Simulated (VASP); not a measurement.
# Mg2Rh (Fm-3m) in VASP: further runs

Runs on Mg2Rh. Level: PBE. Tasks: single point.

All numbers are computed with VASP 6.6.1; they aren't measurements. Logs are shortened: lines on timing, memory, paths and dates and some standing lists are left out, and cuts for length are marked.

## 1. The cell of the first run

It takes space group Fm-3m (No. 225, cubic). Conventional cell: a = 6.212 Å, b = 6.212 Å, c = 6.212 Å, α = 90.00°, β = 90.00°, γ = 90.00°. Within 3.5 Å of Rh (site symmetry m-3m) lie 8 Mg at 2.69 Å. Mg (site symmetry -43m) has 4 Rh at 2.69 Å and 6 Mg at 3.11 Å within 3.5 Å.

## 2. Single point, PBE

INCAR

```
SYSTEM = Mg2Rh
ALGO = Normal
EDIFF = 1E-6
ENCUT = 600
GGA = PE
GGA_COMPAT = .FALSE.
ISIF = 2
ISMEAR = 1
LASPH = .TRUE.
LCHARG = .FALSE.
LREAL = .FALSE.
LWAVE = .FALSE.
NBANDS = 16
NELM = 120
PREC = Accurate
SIGMA = 0.05
```

KPOINTS

```
k-points
0
G
  11 11 11
  0 0 0
```

POSCAR

```
Mg2Rh
1.0
    0.0000000000      3.1058803049      3.1058803049
    3.1058803049      0.0000000000      3.1058803049
    3.1058803049      3.1058803049      0.0000000000
Rh Mg
1 2
Direct
    0.0000000000      0.0000000000      0.0000000000
    0.2500000000      0.2500000000      0.2500000000
    0.7500000000      0.7500000000      0.7500000000
```

Potentials or basis: VASP PAW PBE potentials, release 64 (Rh_pv, Mg).

Command:

```bash
$ cat potpaw_PBE.64/Rh_pv/POTCAR potpaw_PBE.64/Mg/POTCAR > POTCAR
$ mpirun -np 1 vasp_std > vasp.out
```

OUTCAR:

```text
SYSTEM = Mg2Rh
   EDIFF = 1E-6
   ENCUT = 600
   GGA = PE
   ISIF = 2
   ISMEAR = 1
   LASPH = .TRUE.
   LREAL = .FALSE.
   NELM = 120
   PREC = Accurate

 ion  position               nearest neighbor table
   1  0.000  0.000  0.000-   3 2.69   3 2.69   3 2.69   2 2.69   3 2.69   2 2.69   2 2.69   2 2.69

   2  0.250  0.250  0.250-   1 2.69   1 2.69   1 2.69   1 2.69   3 3.11   3 3.11   3 3.11   3 3.11
                             3 3.11   3 3.11
   3  0.750  0.750  0.750-   1 2.69   1 2.69   1 2.69   1 2.69   2 3.11   2 3.11   2 3.11   2 3.11
                             2 3.11   2 3.11

  LATTYP: Found a face centered cubic cell.
 ALAT       =     6.2117606098

  Lattice vectors:

 A1 = (   0.0000000000,   3.1058803049,   3.1058803049)
 A2 = (   3.1058803049,   0.0000000000,   3.1058803049)
 A3 = (   3.1058803049,   3.1058803049,   0.0000000000)

Analysis of symmetry for initial positions (statically):
=====================================================================
 Subroutine PRICEL returns:
 Original cell was already a primitive cell.

 Routine SETGRP: Setting up the symmetry group for a
 face centered cubic supercell.

 Subroutine GETGRP returns: Found 48 space group operations
 (whereof 48 operations were pure point group operations)
 out of a pool of 48 trial point group operations.

The static configuration has the point symmetry O_h .

Analysis of symmetry for dynamics (positions and initial velocities):
=====================================================================
 Subroutine PRICEL returns:
 Original cell was already a primitive cell.

 Routine SETGRP: Setting up the symmetry group for a
 face centered cubic supercell.

 Subroutine GETGRP returns: Found 48 space group operations
 (whereof 48 operations were pure point group operations)
 out of a pool of 48 trial point group operations.

The dynamic configuration has the point symmetry O_h .

 Subroutine INISYM returns: Found 48 space group operations
 (whereof 48 operations are pure point group operations),
 and found     1 'primitive' translations

----------------------------------------------------------------------------------------

                                     Primitive cell

  volume of cell :      59.9217

  direct lattice vectors                    reciprocal lattice vectors
     0.000000000  3.105880305  3.105880305    -0.160984955  0.160984955  0.160984955
     3.105880305  0.000000000  3.105880305     0.160984955 -0.160984955  0.160984955
     3.105880305  3.105880305  0.000000000     0.160984955  0.160984955 -0.160984955

  length of vectors
     4.392378050  4.392378050  4.392378050     0.278834121  0.278834121  0.278834121

  position of ions in fractional coordinates (direct lattice)
     0.000000000  0.000000000  0.000000000
     0.250000000  0.250000000  0.250000000
     0.750000000  0.750000000  0.750000000

  ion indices of the primitive-cell ions
   primitive index   ion index
                 1           1
                 2           2
                 3           3

----------------------------------------------------------------------------------------

 KPOINTS: k-points

Automatic generation of k-mesh.
 Grid dimensions read from file:
 generate k-points for:   11   11   11

 Generating k-lattice:

  Cartesian coordinates                     Fractional coordinates (reciprocal lattice)
    -0.014634996  0.014634996  0.014634996     0.090909091  0.000000000  0.000000000
     0.014634996 -0.014634996  0.014634996     0.000000000  0.090909091  0.000000000
     0.014634996  0.014634996 -0.014634996     0.000000000  0.000000000  0.090909091

  Length of vectors
     0.025348556  0.025348556  0.025348556

  Shift w.r.t. Gamma in fractional coordinates (k-lattice)
     0.000000000  0.000000000  0.000000000

 Subroutine IBZKPT returns following result:
 ===========================================

 Found     56 irreducible k-points:

 Following reciprocal coordinates:
            Coordinates               Weight
  0.000000  0.000000  0.000000      1.000000
  0.090909  0.000000  0.000000      8.000000
  0.181818  0.000000  0.000000      8.000000
  0.272727  0.000000  0.000000      8.000000
  0.363636  0.000000  0.000000      8.000000
  0.454545  0.000000  0.000000      8.000000
[... 16 lines left out ...]
 -0.272727  0.181818  0.000000     24.000000
 -0.181818  0.181818  0.000000     12.000000
 [... further k-points ...]
   k-points           NKPTS =     56   k-points in BZ     NKDIM =     56   number of bands    NBANDS=     16
   number of dos      NEDOS =    301   number of ions     NIONS =      3
   total plane-waves  NPLWV =  46656
   dimension x,y,z NGX =    36 NGY =   36 NGZ =   36
   dimension x,y,z NGXF=    72 NGYF=   72 NGZF=   72
   ions per type =               1   2
   NGX,Y,Z   is equivalent  to a cutoff of  13.63, 13.63, 13.63 a.u.
   NGXF,Y,Z  is equivalent  to a cutoff of  27.25, 27.25, 27.25 a.u.
 SYSTEM =  Mg2Rh
   PREC   = accura    normal or accurate (medium, high low for compatibility)
   ISTART =      0    job   : 0-new  1-cont  2-samecut
   ICHARG =      2    charge: 1-file 2-atom 10-const
   ISPIN  =      1    spin polarized calculation?
   LNONCOLLINEAR =      F non collinear calculations
   LSORBIT =      F    spin-orbit coupling
   LASPH  =      T    aspherical Exc in radial PAW
   ENCUT  =  600.0 eV  44.10 Ry    6.64 a.u.   8.77  8.77  8.77*2*pi/ulx,y,z
   NELM   =    120;   NELMIN=  2; NELMDL= -5     # of ELM steps
   EDIFF  = 0.1E-05   stopping-criterion for ELM
   LREAL  =      F    real-space projection
   EDIFFG = 0.1E-04   stopping-criterion for IOM
   NSW    =      0    number of steps for IOM
   IBRION =     -1    ionic relax: 0-MD 1-quasi-New 2-CG
   NFREE  =      0    steps in history (QN), initial steepest desc. (CG)
   ISIF   =      2    stress and relaxation
   ISYM   =      2    0-nonsym 1-usesym 2-fastsym
   POTIM  = 0.5000    time-step for ionic-motion
   TEBEG  =    0.0;   TEEND  =   0.0 temperature during run
   PSTRESS=    0.0 pullay stress
   NELECT =      19.0000    total number of electrons
   NUPDOWN=      -1.0000    fix difference up-down
   EMIN   =  10.00;   EMAX   =-10.00  energy-range for DOS
   EFERMI =   0.00;   METHOD = LEGACY
   ISMEAR =     1;   SIGMA  =   0.05  broadening in eV -4-tet -1-fermi 0-gaus
   EFERMI_NEDOS =   21; number of points for ismear=-14 and -15
   IALGO  =     38    algorithm
   IMIX   =      4    mixing-type and parameters
     AMIX     =   0.40;   BMIX     =  1.00
     AMIX_MAG =   1.60;   BMIX_MAG =  1.00
  volume/ion in A,a.u.               =      19.97       134.79
  Fermi-wavevector in a.u.,A,eV,Ry     =   1.116344  2.109584 16.955901  1.246224
  Thomas-Fermi vector in A             =   2.252957
   LORBIT       =      0    0 simple, 1 ext, 2 COOP (PROOUT), +10 PAW based schemes
   GGA     = PE    functional components
   LHFCALC =     F    Hartree Fock is set to
   AEXX    =    0.0000 exact exchange contribution
   IVDW    =     0    specifies the selected vdW correction
   LEPSILON=     F    determine dielectric tensor
   LRPA    =     F    only Hartree local field effects (RPA)
 non-spin polarized calculation
 Methfessel and Paxton  Order N= 1 SIGMA  =   0.05
  energy-cutoff  :      600.00
  volume of cell :       59.92
 maximum number of plane-waves:      2016
   NGX = 17   NGY = 17   NGZ = 17

 number of electron      19.0000003 magnetization

 Free energy of the ion-electron system (eV)
  ---------------------------------------------------
  ext. energy  EPLUGINS =         0.00000000
  ---------------------------------------------------
  free energy    TOTEN  =       -10.83951296 eV

  energy without entropy =      -10.83903231  energy(sigma->0) =      -10.83935275

 E-fermi :   3.7095     XC(G=0):  -9.6318

 val. band max:        3.7072551751   @ k =   0.3636   0.0000   0.0000
 cond. band min:       3.7136537604   @ k =  -0.2727   0.2727   0.0909
 fundamental gap:      0.0063985853
 Fermi energy:         3.7094816517

 k-point     1 :       0.0000    0.0000    0.0000
  band No.  band energies     occupation
      1     -41.3070      2.00000
      2     -41.3070      2.00000
      3     -41.3070      2.00000
      4      -2.4455      2.00000
      5       1.7535      2.00000
      6       1.7535      2.00000
[... 8 lines left out ...]
     15      10.9261      0.00000
     16      11.4339      0.00000

 k-point     2 :       0.0909    0.0000    0.0000
  band No.  band energies     occupation
      1     -41.3071      2.00000
      2     -41.3070      2.00000
      3     -41.3070      2.00000
      4      -2.3432      2.00000
      5       1.7197      2.00000
      6       1.7794      2.00000
[... 8 lines left out ...]
     15      11.1920      0.00000
     16      12.0838      0.00000

 k-point     3 :       0.1818    0.0000    0.0000
  band No.  band energies     occupation
      1     -41.3075      2.00000
      2     -41.3070      2.00000
      3     -41.3070      2.00000
      4      -2.0408      2.00000
      5       1.6265      2.00000
      6       1.8409      2.00000
[... 8 lines left out ...]
     15      11.3588      0.00000
     16      11.8536      0.00000

 k-point     4 :       0.2727    0.0000    0.0000
  band No.  band energies     occupation
      1     -41.3080      2.00000
      2     -41.3071      2.00000
      3     -41.3071      2.00000
      4      -1.5551      2.00000
      5       1.4884      2.00000
      6       1.8941      2.00000
[... 8 lines left out ...]
     15      10.8343      0.00000
     16      11.9074      0.00000
[... 324 lines left out ...]
 k-point    22 :      -0.3636    0.1818    0.0000
  band No.  band energies     occupation
      1     -41.3085      2.00000
      2     -41.3076      2.00000
      3     -41.3073      2.00000
      4      -0.1650      2.00000
      5       1.1812      2.00000
      6       1.7604      2.00000
[... 8 lines left out ...]
     15      12.2149      0.00000
     16      13.2036      0.00000

 k-point    23 :      -0.2727    0.1818    0.0000
  band No.  band energies     occupation
      1     -41.3083      2.00000
      2     -41.3076      2.00000
      3     -41.3072      2.00000
      4      -0.8100      2.00000
      5       1.3688      2.00000
      6       1.8060      2.00000
[... 8 lines left out ...]
     15      12.1648      0.00000
     16      12.2227      0.00000

 k-point    24 :      -0.1818    0.1818    0.0000
  band No.  band energies     occupation
      1     -41.3080      2.00000
      2     -41.3074      2.00000
      3     -41.3071      2.00000
      4      -1.3889      2.00000
      5       1.4773      2.00000
      6       1.8574      2.00000
[... 8 lines left out ...]
     15      11.2713      0.00000
     16      11.9830      0.00000

 [... further k-points ...]

------------------------ aborting loop because EDIFF is reached ----------------------------------------

  FORCE on cell =-STRESS in cart. coord.  units (eV):
  Direction    XX          YY          ZZ          XY          YZ          ZX
  --------------------------------------------------------------------------------------
  -------------------------------------------------------------------------------------
  Total       -0.0489042     -0.0489042     -0.0489042      0.0000000      0.0000000     -0.0000000
  in kB       -1.3075930     -1.3075930     -1.3075930      0.0000000      0.0000000     -0.0000000
  external PRESSURE =      -1.3075930 kB  Pullay stress =       0.0000000 kB

 VOLUME and BASIS-vectors are now :
 -----------------------------------------------------------------------------
  energy-cutoff  :      600.00
  volume of cell :       59.92
      direct lattice vectors                 reciprocal lattice vectors
     0.000000000  3.105880305  3.105880305    -0.160984955  0.160984955  0.160984955
     3.105880305  0.000000000  3.105880305     0.160984955 -0.160984955  0.160984955
     3.105880305  3.105880305  0.000000000     0.160984955  0.160984955 -0.160984955

 POSITION                                       TOTAL-FORCE (eV/Angst)
 -----------------------------------------------------------------------------------
      0.00000      0.00000      0.00000        -0.000000      0.000000     -0.000000
      1.55294      1.55294      1.55294         0.000000     -0.000000      0.000000
      4.65882      4.65882      4.65882        -0.000000      0.000000     -0.000000
 -----------------------------------------------------------------------------------
    total drift:                               -0.000000      0.000000     -0.000000

  FREE ENERGIE OF THE ION-ELECTRON SYSTEM (eV)
  ---------------------------------------------------
  free  energy   TOTEN  =       -10.8395129649 eV

  energy  without entropy=      -10.8390323146  energy(sigma->0) =      -10.83935275
```

Run time: 78 s. Hardware: 1 thread of AMD EPYC (Zen 3), shared host; peak memory 0.22 GiB.

What came out:

```
Free energy            : -10.8395 eV
Pressure               : -0.1 GPa
Band gap on the k mesh : zero (an odd number of electrons rules out a gap without spin polarisation)
```

Levels at points of the mesh, in eV from the Fermi level:
| k point | band 5 | band 6 | band 7 | band 8 | band 9 | band 10 | band 11 | band 12 | band 13 | band 14 |
| --- | --- | --- | --- | --- | --- | --- | --- | --- | --- | --- |
| (0.00, 0.00, 0.00) | -1.96 | -1.96 | -1.96 | -1.21 | -1.21 | 5.33 | 5.33 | 5.33 | 7.22 | 7.22 |

## 3. Single point, PBE

This run uses another cell than the first one, of 20.27 Å³/atom.

INCAR

```
SYSTEM = Mg2Rh
PREC = Accurate ; ENCUT = 600
EDIFF = 1E-6 ; ISMEAR = 1
SIGMA = 0.05 ; LREAL = .FALSE.
LASPH = .TRUE. ; NELM = 120
ALGO = Normal ; ISIF = 2
LWAVE = .FALSE. ; LCHARG = .TRUE.
GGA = PE ; LELF = .TRUE.
LVHAR = .TRUE. ; NBANDS = 16
GGA_COMPAT = .FALSE.
```

KPOINTS

```
Automatic mesh
0
G
  11 11 11
  0 0 0
```

POSCAR

```
Mg2Rh
1.0
    0.0000000000      3.1213327001      3.1213327001
    3.1213327001      0.0000000000      3.1213327001
    3.1213327001      3.1213327001      0.0000000000
Rh Mg
1 2
Direct
    0.0000000000      0.0000000000      0.0000000000
    0.2500000000      0.2500000000      0.2500000000
    0.7500000000      0.7500000000      0.7500000000
```

Potentials or basis: VASP PAW PBE potentials, release 64 (Rh_pv, Mg).

Command:

```bash
$ cat potpaw_PBE.64/Rh_pv/POTCAR potpaw_PBE.64/Mg/POTCAR > POTCAR
$ mpirun -np 1 vasp_std > vasp.out
```

OUTCAR:

```text
SYSTEM = Mg2Rh
   PREC = Accurate
   ENCUT = 600
   EDIFF = 1E-6
   ISMEAR = 1
   LREAL = .FALSE.
   LASPH = .TRUE.
   NELM = 120
   ISIF = 2
   GGA = PE

 ion  position               nearest neighbor table
   1  0.000  0.000  0.000-   3 2.70   3 2.70   3 2.70   2 2.70   3 2.70   2 2.70   2 2.70   2 2.70

   2  0.250  0.250  0.250-   1 2.70   1 2.70   1 2.70   1 2.70   3 3.12   3 3.12   3 3.12   3 3.12
                             3 3.12   3 3.12
   3  0.750  0.750  0.750-   1 2.70   1 2.70   1 2.70   1 2.70   2 3.12   2 3.12   2 3.12   2 3.12
                             2 3.12   2 3.12

[... 654 lines left out ...]
  --------------------------------------------------------------------------------------
  -------------------------------------------------------------------------------------
  Total       -0.4049812     -0.4049812     -0.4049812      0.0000000      0.0000000      0.0000000
  in kB      -10.6683018    -10.6683018    -10.6683018      0.0000000      0.0000000      0.0000000
  external PRESSURE =     -10.6683018 kB  Pullay stress =       0.0000000 kB

 VOLUME and BASIS-vectors are now :
 -----------------------------------------------------------------------------
  energy-cutoff  :      600.00
  volume of cell :       60.82
      direct lattice vectors                 reciprocal lattice vectors
     0.000000000  3.121332700  3.121332700    -0.160187986  0.160187986  0.160187986
     3.121332700  0.000000000  3.121332700     0.160187986 -0.160187986  0.160187986
     3.121332700  3.121332700  0.000000000     0.160187986  0.160187986 -0.160187986

 POSITION                                       TOTAL-FORCE (eV/Angst)
 -----------------------------------------------------------------------------------
      0.00000      0.00000      0.00000        -0.000000     -0.000000      0.000000
      1.56067      1.56067      1.56067        -0.000000     -0.000000     -0.000000
      4.68200      4.68200      4.68200         0.000000      0.000000      0.000000
 -----------------------------------------------------------------------------------
    total drift:                               -0.000000      0.000000     -0.000000

  FREE ENERGIE OF THE ION-ELECTRON SYSTEM (eV)
  ---------------------------------------------------
  free  energy   TOTEN  =       -10.8365127505 eV

  energy  without entropy=      -10.8359893922  energy(sigma->0) =      -10.83633830
```

It took 66 s on 1 thread of AMD EPYC (Zen 3), shared host; peak memory 0.22 GiB.

Results:

```yaml
Free_energy: -10.8365 eV
Pressure: -1.1 GPa
Band_gap_on_the_k_mesh: zero (an odd number of electrons rules out a gap without spin polarisation)
```
